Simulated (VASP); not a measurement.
Computed with PBEsol GGA, VASP's PBE PAW potentials (set 64) (plane waves; VASP).

The input files of a VASP run:

### POSCAR
```
Cu
1.0
  0.0000000000   1.7081111788   1.7081111788
  1.7081111788   0.0000000000   1.7081111788
  1.7081111788   1.7081111788   0.0000000000
Cu
1
Direct
  0.0000000000   0.0000000000   0.0000000000
```

**INCAR**
```
! general
SYSTEM  = Cu
PREC    = Accurate
ENCUT   = 500
LREAL   = .FALSE.
LASPH   = .TRUE.

! electronic loop
EDIFF   = 1E-6
NELM    = 100
ALGO    = Normal
LMAXMIX = 4

! smearing
ISMEAR  = 1
SIGMA   = 0.1

! functional
GGA     = PS

! ions
IBRION  = 2
NSW     = 40
ISIF    = 3
EDIFFG  = -0.02
PSTRESS = 300

! output
LWAVE   = .FALSE.
LCHARG  = .FALSE.
```

### KPOINTS
```
Automatic mesh
0
Gamma
18 18 18
0 0 0
```

POTCAR, in this order: Cu (PBE.64 set). Program: vasp_std.

Question: Predict the energy per atom (σ→0), band gap (on the k-mesh).

Answer: 
```
Quantity                                                    Result
------------------------  ----------------------------------------
energy per atom (σ→0)                               -4192 meV/atom
band gap (on the k-mesh)  none (metal, semimetal or under 0.01 eV)
```

### OSZICAR
```
...
DAV:   5    -0.531602013782E+01   -0.24695E-04   -0.24694E-04  4163   0.163E-01    0.848E+00
DAV:   6    -0.450214913632E+01    0.81387E+00   -0.16659E+01  3671   0.996E+01    0.319E+00
DAV:   7    -0.421288585858E+01    0.28926E+00   -0.21316E+00  3715   0.352E+01    0.762E-01
DAV:   8    -0.419295978117E+01    0.19926E-01   -0.94854E-03  5217   0.130E+00    0.196E-01
DAV:   9    -0.419219800057E+01    0.76178E-03   -0.37585E-03  3975   0.132E+00    0.221E-02
DAV:  10    -0.419220956366E+01   -0.11563E-04   -0.27024E-05  4452   0.988E-02    0.685E-03
DAV:  11    -0.419220985214E+01   -0.28848E-06   -0.59332E-07  2212   0.184E-02
   1 F= -.23258771E+01 E0= -.23259491E+01  d E =-.232588E+01
```

The compound is Cu in the fcc structure. It was relaxed first under an external pressure of 30 GPa. With PSTRESS set, F and E0 in the last line of OSZICAR include the PV term, while the energy in the table doesn't.
